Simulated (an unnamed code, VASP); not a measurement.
**One calculation of Mo2PdS4, two programs**

```
Pd Mo S
1.0
     0.00000    3.55362    0.00000
     6.17208    0.00000    0.00000
    -2.97998    1.77681   -5.78664
Pd Mo S
1 2 4
Cartesian
  3.0860 1.7768 0.0000
  3.1982 1.7768 -2.9859
  -0.0061 3.5536 -2.8007
  2.1755 3.5536 -1.5045
  1.0166 1.7768 -4.2821
  5.1049 1.7768 -1.3772
  -1.9128 3.5536 -4.4094
```

The cell was built by a generator and needn't be a form met in nature.

Alike in both runs: task single point; functional r2SCAN; k mesh 7 × 4 × 7; occupations gaussian, width 0.2378 eV; no spin polarisation.

```csv
,VASP,unnamed code
version,VASP 6.6.1,unnamed code
potentials or method,"VASP PAW PBE potentials, release 64 (Pd, Mo_sv, S)",PAW plane waves
plane-wave cutoff (eV),520,500
valence electrons in the cell,62,70
```

```csv
,VASP,unnamed code,unnamed code less VASP
pressure (GPa),-7.5,-7.6,-0.10
largest component of the traceless stress (GPa),4.78,4.77,-0.008
rms of the force components (eV/Å),0.803,0.805,+0.0013
```

Atom by atom the forces differ by 0.007 eV/Å (rms over components). The two sets of potentials don't hold the same shells in valence.

Caveats: the PAW data sets were made with another functional, which shifts forces and pressure a little (VASP).

How long it took:

|  | VASP | unnamed code |
| --- | --- | --- |
| wall time | not given | 121 s |
| run on | 1 core | 1 thread |
| processor | AMD EPYC 7R43 (Zen 3) | Arm Neoverse V2 |
| launch command | `mpirun -np 1 vasp_std > vasp.out` | `dft run input.yaml --threads 1 --pin off --max-ram 2560MiB --backend cpu --events-out ev --progress --plain --runs-dir out` |

Each run was timed once on a shared host, so it is rough. A run may also have computed things that aren't shown. The unnamed code was a development build.
